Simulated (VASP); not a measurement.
These are PBEsol GGA, VASP's PBE PAW potentials (set 64) (plane waves; VASP) values and carry that method's errors.

VASP ran on this input.

INCAR:
```
SYSTEM = NiPbF6
PREC = Accurate
ENCUT = 400
EDIFF = 1E-6
NELM = 100
ALGO = Normal
LREAL = .FALSE.
LASPH = .TRUE.
ISMEAR = -1
SIGMA = 0.02
GGA = PS
LMAXMIX = 4
LWAVE = .FALSE.
LCHARG = .FALSE.
ISIF = 3
ISPIN = 2
LORBIT = 11
IBRION = 2
NSW = 50
EDIFFG = -0.01
```

### POSCAR
```
NiPbF6
1
    2.5818690000     1.4906430000     4.8073390000
   -2.5818690000     1.4906430000     4.8073390000
    0.0000000000    -2.9812860000     4.8073390000
Ni Pb F
1 1 6
Direct
  0.0000000000   0.0000000000   0.0000000000
  0.5000000000   0.5000000000   0.5000000000
  0.3932800000   0.0891200000   0.7611100000
  0.6067200000   0.9108800000   0.2388900000
  0.7611100000   0.3932800000   0.0891200000
  0.2388900000   0.6067200000   0.9108800000
  0.0891200000   0.7611100000   0.3932800000
  0.9108800000   0.2388900000   0.6067200000
```

**KPOINTS**
```
Automatic mesh
0
Gamma
3 3 3
0 0 0
```

POTCAR, in this order: Ni Pb_d F (PBE.64 set). Program: vasp_std. The INCAR's line for the spin-polarised start is left out here.

Output

File OSZICAR:
```
...
DAV:   8    -0.368457547588E+02    0.12861E-05   -0.56993E-06  1096   0.235E-02    0.493E-03
DAV:   9    -0.368457549163E+02   -0.15751E-06   -0.11274E-06   656   0.122E-02
   7 F= -.36845755E+02 E0= -.36845466E+02  d E =-.198288E-01  mag=     2.0055
       N       E                     dE             d eps       ncg     rms          rms(c)
DAV:   1    -0.367093869015E+02    0.13637E+00   -0.68058E+01   960   0.512E+01    0.189E+00
DAV:   2    -0.368709617654E+02   -0.16157E+00   -0.19550E+00  1136   0.939E+00    0.103E+00
DAV:   3    -0.368677685764E+02    0.31932E-02   -0.43257E-02  1344   0.246E+00    0.851E-01
DAV:   4    -0.368661286501E+02    0.16399E-02   -0.54959E-03  1368   0.135E+00    0.538E-01
DAV:   5    -0.368646188011E+02    0.15098E-02   -0.74405E-03  1512   0.109E+00    0.186E-01
DAV:   6    -0.368646837477E+02   -0.64947E-04   -0.17769E-03  1408   0.381E-01    0.746E-02
DAV:   7    -0.368646563872E+02    0.27360E-04   -0.10934E-04  1520   0.136E-01    0.333E-02
DAV:   8    -0.368646488342E+02    0.75530E-05   -0.26712E-05  1240   0.549E-02    0.143E-02
DAV:   9    -0.368646485017E+02    0.33245E-06   -0.11658E-05  1456   0.370E-02    0.401E-03
DAV:  10    -0.368646487348E+02   -0.23301E-06   -0.12546E-06   680   0.782E-03
   8 F= -.36864649E+02 E0= -.36864150E+02  d E =-.387226E-01  mag=     2.0110
       N       E                     dE             d eps       ncg     rms          rms(c)
DAV:   1    -0.368927943266E+02   -0.28146E-01   -0.26928E+00   960   0.125E+01    0.125E+00
DAV:   2    -0.368786880305E+02    0.14106E-01   -0.13997E-01  1200   0.374E+00    0.817E-01
DAV:   3    -0.368762696354E+02    0.24184E-02   -0.28767E-02  1296   0.338E+00    0.778E-01
DAV:   4    -0.368735679578E+02    0.27017E-02   -0.74530E-03  1256   0.163E+00    0.122E-01
DAV:   5    -0.368734258689E+02    0.14209E-03   -0.10200E-03  1296   0.439E-01    0.715E-02
DAV:   6    -0.368734350493E+02   -0.91804E-05   -0.11618E-04  1440   0.836E-02    0.293E-02
DAV:   7    -0.368734342413E+02    0.80798E-06   -0.15479E-05  1376   0.533E-02    0.126E-02
DAV:   8    -0.368734358154E+02   -0.15741E-05   -0.33294E-06   976   0.141E-02    0.550E-03
DAV:   9    -0.368734363243E+02   -0.50895E-06   -0.66470E-07   672   0.111E-02
   9 F= -.36873436E+02 E0= -.36873000E+02  d E =-.878759E-02  mag=     2.0093
       N       E                     dE             d eps       ncg     rms          rms(c)
DAV:   1    -0.370625682569E+02   -0.18913E+00   -0.24216E+01   960   0.375E+01    0.380E+00
DAV:   2    -0.369268573272E+02    0.13571E+00   -0.13224E+00  1192   0.111E+01    0.221E+00
DAV:   3    -0.369062412172E+02    0.20616E-01   -0.22011E-01  1304   0.959E+00    0.209E+00
DAV:   4    -0.368882043914E+02    0.18037E-01   -0.54612E-02  1264   0.430E+00    0.357E-01
DAV:   5    -0.368866877732E+02    0.15166E-02   -0.97207E-03  1312   0.149E+00    0.224E-01
DAV:   6    -0.368867201323E+02   -0.32359E-04   -0.12239E-03  1320   0.320E-01    0.871E-02
DAV:   7    -0.368867049020E+02    0.15230E-04   -0.16833E-04  1552   0.166E-01    0.335E-02
DAV:   8    -0.368867119944E+02   -0.70924E-05   -0.34772E-05  1328   0.478E-02    0.149E-02
DAV:   9    -0.368867143850E+02   -0.23906E-05   -0.30713E-06   968   0.222E-02    0.573E-03
DAV:  10    -0.368867146971E+02   -0.31211E-06   -0.13189E-06   792   0.101E-02
  10 F= -.36886715E+02 E0= -.36886434E+02  d E =-.220660E-01  mag=     2.0053
       N       E                     dE             d eps       ncg     rms          rms(c)
DAV:   1    -0.368917131632E+02   -0.49988E-02   -0.65606E-01   960   0.621E+00    0.611E-01
DAV:   2    -0.368878485647E+02    0.38646E-02   -0.32402E-02  1176   0.167E+00    0.319E-01
DAV:   3    -0.368875446892E+02    0.30388E-03   -0.52160E-03  1320   0.140E+00    0.337E-01
DAV:   4    -0.368870118774E+02    0.53281E-03   -0.14152E-03  1240   0.718E-01    0.468E-02
DAV:   5    -0.368869827612E+02    0.29116E-04   -0.18633E-04  1304   0.180E-01    0.249E-02
DAV:   6    -0.368869843664E+02   -0.16052E-05   -0.25825E-05  1224   0.541E-02    0.108E-02
DAV:   7    -0.368869852157E+02   -0.84929E-06   -0.53138E-06  1128   0.208E-02
  11 F= -.36886985E+02 E0= -.36886723E+02  d E =-.223365E-01  mag=     2.0049
       N       E                     dE             d eps       ncg     rms          rms(c)
DAV:   1    -0.368871356495E+02   -0.15128E-03   -0.21763E-02   960   0.113E+00    0.111E-01
DAV:   2    -0.368870047226E+02    0.13093E-03   -0.10621E-03  1128   0.298E-01    0.568E-02
DAV:   3    -0.368869975806E+02    0.71420E-05   -0.16830E-04  1296   0.249E-01    0.606E-02
DAV:   4    -0.368869792714E+02    0.18309E-04   -0.46142E-05  1240   0.131E-01    0.849E-03
DAV:   5    -0.368869777713E+02    0.15001E-05   -0.52977E-06  1144   0.363E-02    0.497E-03
DAV:   6    -0.368869776035E+02    0.16779E-06   -0.19373E-06   712   0.168E-02
  12 F= -.36886978E+02 E0= -.36886713E+02  d E =-.223289E-01  mag=     2.0049
       N       E                     dE             d eps       ncg     rms          rms(c)
DAV:   1    -0.368870418221E+02   -0.64051E-04   -0.96817E-02   960   0.195E+00    0.696E-02
DAV:   2    -0.368872545956E+02   -0.21277E-03   -0.23398E-03  1144   0.333E-01    0.438E-02
DAV:   3    -0.368872501614E+02    0.44341E-05   -0.32037E-05  1192   0.486E-02    0.288E-02
DAV:   4    -0.368872472584E+02    0.29031E-05   -0.65724E-06  1136   0.457E-02    0.189E-02
DAV:   5    -0.368872465563E+02    0.70211E-06   -0.53191E-06   904   0.384E-02
  13 F= -.36887247E+02 E0= -.36886992E+02  d E =-.268953E-03  mag=     2.0047
       N       E                     dE             d eps       ncg     rms          rms(c)
DAV:   1    -0.368860994626E+02    0.11478E-02   -0.66888E-01   960   0.513E+00    0.184E-01
DAV:   2    -0.368875688256E+02   -0.14694E-02   -0.16188E-02  1144   0.874E-01    0.115E-01
DAV:   3    -0.368875379407E+02    0.30885E-04   -0.21783E-04  1192   0.125E-01    0.748E-02
DAV:   4    -0.368875170889E+02    0.20852E-04   -0.43908E-05  1304   0.115E-01    0.480E-02
DAV:   5    -0.368875130148E+02    0.40741E-05   -0.36273E-05  1328   0.947E-02    0.154E-02
DAV:   6    -0.368875128277E+02    0.18704E-06   -0.58750E-06  1136   0.338E-02
  14 F= -.36887513E+02 E0= -.36887272E+02  d E =-.535224E-03  mag=     2.0044
       N       E                     dE             d eps       ncg     rms          rms(c)
DAV:   1    -0.368875086212E+02    0.43936E-05   -0.33672E-03   960   0.363E-01    0.123E-02
DAV:   2    -0.368875155338E+02   -0.69126E-05   -0.77398E-05  1144   0.609E-02    0.836E-03
DAV:   3    -0.368875151959E+02    0.33788E-06   -0.84910E-07   736   0.854E-03
  15 F= -.36887515E+02 E0= -.36887274E+02  d E =-.537592E-03  mag=     2.0044
       N       E                     dE             d eps       ncg     rms          rms(c)
DAV:   1    -0.368876438373E+02   -0.12830E-03   -0.68593E-03   968   0.600E-01    0.667E-02
DAV:   2    -0.368876000114E+02    0.43826E-04   -0.21235E-04  1256   0.136E-01    0.375E-02
DAV:   3    -0.368875911219E+02    0.88896E-05   -0.40985E-05  1352   0.121E-01    0.346E-02
DAV:   4    -0.368875835468E+02    0.75751E-05   -0.19135E-05  1152   0.828E-02    0.108E-02
DAV:   5    -0.368875826490E+02    0.89779E-06   -0.27654E-06   912   0.157E-02
  16 F= -.36887583E+02 E0= -.36887343E+02  d E =-.674531E-04  mag=     2.0043
       N       E                     dE             d eps       ncg     rms          rms(c)
DAV:   1    -0.368882984345E+02   -0.71489E-03   -0.61433E-02   968   0.180E+00    0.201E-01
DAV:   2    -0.368878945726E+02    0.40386E-03   -0.18989E-03  1272   0.403E-01    0.112E-01
DAV:   3    -0.368878112939E+02    0.83279E-04   -0.36529E-04  1352   0.359E-01    0.102E-01
DAV:   4    -0.368877451094E+02    0.66184E-04   -0.17322E-04  1344   0.247E-01    0.322E-02
DAV:   5    -0.368877387653E+02    0.63441E-05   -0.25367E-05  1376   0.469E-02    0.155E-02
DAV:   6    -0.368877378444E+02    0.92094E-06   -0.41341E-06   856   0.348E-02
  17 F= -.36887738E+02 E0= -.36887511E+02  d E =-.222648E-03  mag=     2.0041
```

**OUTCAR**
```
------------------------ aborting loop because EDIFF is reached ----------------------------------------
  FORCE on cell =-STRESS in cart. coord.  units (eV):
  Direction    XX          YY          ZZ          XY          YZ          ZX
  --------------------------------------------------------------------------------------
  Total       -0.0737819     -0.0737819      0.0066205      0.0002866     -0.0000000     -0.0000000
  in kB       -1.2115607     -1.2115610      0.1087148      0.0047064     -0.0000000     -0.0000000
  external PRESSURE =      -0.7714690 kB  Pullay stress =       0.0000000 kB
  volume of cell :       97.57
      direct lattice vectors                 reciprocal lattice vectors
     2.463251550  1.422075878  4.642153882     0.202989678  0.117189266  0.071805748
    -2.463179433  1.422200788  4.642153882    -0.202983735  0.117199559  0.071805748
    -0.000072117 -2.844276666  4.642153882    -0.000005943 -0.234388825  0.071805748
 POSITION                                       TOTAL-FORCE (eV/Angst)
 -----------------------------------------------------------------------------------
     -0.00000      0.00000      0.00000         0.000000     -0.000000      0.000000
     -0.00000      0.00000      6.96323         0.000000     -0.000000      0.000000
      0.84442     -1.51046      5.75609         0.001839     -0.002386      0.003000
     -0.84442      1.51046      8.17037        -0.001839      0.002386     -0.003000
      0.88589      1.48652      5.75609         0.001147      0.002785      0.003000
     -0.88589     -1.48652      8.17037        -0.001147     -0.002785     -0.003000
     -1.73031      0.02394      5.75609        -0.002986     -0.000399      0.003000
      1.73031     -0.02394      8.17037         0.002986      0.000399     -0.003000
 -----------------------------------------------------------------------------------
    total drift:                               -0.000000      0.000000      0.000000
  FREE ENERGIE OF THE ION-ELECTRON SYSTEM (eV)
  ---------------------------------------------------
  free  energy   TOTEN  =       -36.8877378444 eV

  energy  without entropy=      -36.8872844752  energy(sigma->0) =      -36.88751116

 total charge

# of ion       s       p       d       tot
------------------------------------------
    1        0.340   0.483   8.167   8.990
    2        1.024   0.684  10.050  11.758
    3        1.761   4.323   0.000   6.084
    4        1.761   4.323   0.000   6.084
    5        1.761   4.323   0.000   6.084
    6        1.761   4.323   0.000   6.084
    7        1.761   4.323   0.000   6.084
    8        1.761   4.323   0.000   6.084
--------------------------------------------------
tot         11.929  27.104  18.217  57.250

 magnetization (x)

# of ion       s       p       d       tot
------------------------------------------
    1        0.000   0.000   1.629   1.629
    2       -0.004   0.007   0.003   0.006
    3        0.003   0.051   0.000   0.054
    4        0.003   0.051   0.000   0.054
    5        0.003   0.051   0.000   0.054
    6        0.003   0.051   0.000   0.054
    7        0.003   0.051   0.000   0.054
    8        0.003   0.051   0.000   0.054
--------------------------------------------------
tot          0.015   0.313   1.632   1.960

 reached required accuracy - stopping structural energy minimisation
```
(Selected blocks of OUTCAR.)

CONTCAR:
```
NiPbF6
   1.00000000000000
     2.4632515504306989    1.4220758779047298    4.6421538820218764
    -2.4631794334785542    1.4222007881115617    4.6421538820218764
    -0.0000721169521455   -2.8442766660162908    4.6421538820218764
  Ni              Pb              F
     1     1     6
Direct
     0.0000000000000000    0.0000000000000000    0.0000000000000000
     0.5000000000000000    0.5000000000000000    0.5000000000000000
     0.4077196212128418    0.0648903969552621    0.7673506302997518
     0.5922803787871579    0.9351096030447380    0.2326493697002482
     0.7673506303265282    0.4077196212261971    0.0648903969151305
     0.2326493696734719    0.5922803787738026    0.9351096030848695
     0.0648903969284858    0.7673506302863966    0.4077196212529735
     0.9351096030715141    0.2326493697136034    0.5922803787470264
```

OUTCAR:
```
 val. band max:        2.1742345342   @ k =   0.3333   0.3333   0.0000

 cond. band min:       2.3438258100   @ k =   0.0000   0.0000   0.0000


 Fermi energy:         2.2868994769

 spin component 1

 k-point     1 :       0.0000    0.0000    0.0000
  band No.  band energies     occupation
      1     -21.1591      1.00000
      2     -20.4802      1.00000
      3     -20.4802      1.00000
      4     -20.3174      1.00000
      5     -20.1790      1.00000
      6     -20.1790      1.00000
      7     -13.8533      1.00000
      8     -13.8533      1.00000
      9     -13.8486      1.00000
     10     -13.6070      1.00000
     11     -13.6070      1.00000
     12      -6.6173      1.00000
     13      -3.8747      1.00000
     14      -3.8747      1.00000
     15      -3.1541      1.00000
     16      -3.0997      1.00000
     17      -3.0997      1.00000
     18      -2.7420      1.00000
     19      -2.4370      1.00000
     20      -2.4370      1.00000
     21      -2.3444      1.00000
     22      -2.3277      1.00000
     23      -1.0479      1.00000
     24      -1.0479      1.00000
     25      -0.6267      1.00000
     26      -0.6267      1.00000
     27      -0.5695      1.00000
     28      -0.5539      1.00000
     29      -0.5539      1.00000
     30       1.0441      1.00000
     31       1.0999      1.00000
     32       1.0999      1.00000
     33       1.9832      1.00000
     34       1.9832      1.00000
     35       2.3438      0.05487
     36       9.5007      0.00000
     37      10.4969      0.00000
     38      10.7307      0.00000
     39      10.7307      0.00000
     40      14.9286      0.00000

 k-point     2 :       0.3333   -0.0000    0.0000
  band No.  band energies     occupation
      1     -20.9163      1.00000
      2     -20.5468      1.00000
      3     -20.4997      1.00000
      4     -20.3852      1.00000
      5     -20.2446      1.00000
      6     -20.2302      1.00000
...
```

At this cut-off the stress carries a Pulay error, which pulls relaxed volumes low. Energy and stress use the plane-wave basis of the starting cell. The run has a spin-polarised start. Other spin orders were not tried in this run. Unless said otherwise, spin-orbit coupling is left out, though it shifts the bands of the heavy elements here.

The structure comes from a computed database's NiPbF6 entry; how it stands against other phases isn't given here. This run relaxes it. Symmetry was kept, so distortions that lower it aren't found. The k-mesh is coarse (spacing up to 0.51 per Å, 2π included), so the numbers may not be converged in it. The run is one of a series of settings (EDIFFG = -0.01, IBRION = 2, ISIF = 3, NSW = 50 against the base run), some of them coarse on purpose.
